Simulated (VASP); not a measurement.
Consider the following.

```
CELL_PARAMETERS angstrom
     -3.33933     4.73159     2.94343
      3.33933    -4.73159     2.94343
      3.33933     4.73159    -2.94343
ATOMIC_POSITIONS crystal
  Si 0.75000 0.75000 0.00000
  Si 0.25000 0.25000 0.00000
  Se 0.37324 0.69002 0.06327
  Se 0.62676 0.30998 0.93673
  Se 0.12676 0.19002 0.31678
  Se 0.87324 0.80998 0.68322
```

All values below come from r2SCAN meta-GGA, VASP's PBE PAW potentials (set 64) (plane waves; VASP). Run with 400 eV cut-off, 6×6×6 Γ-centred mesh, tetrahedra with Blöchl corrections, potentials Si Se.

The path is coarsely sampled, so an indirect gap can come out somewhat too large.

Question: What does the run give for the energy per atom (σ→0), band gap (over mesh and band path) with the smallest direct gap where there is one?

Answer: 
The band gap (over mesh and band path) is 2.30 eV and the smallest direct gap (over mesh and band path) is 2.30 eV. The energy per atom (σ→0) comes out as -12.977 eV/atom.

Only differences to runs with the same potentials and settings are physical.

The structure comes from a computed database's SiSe2 entry (Ibam); how it stands against other phases isn't given here. It was relaxed first.
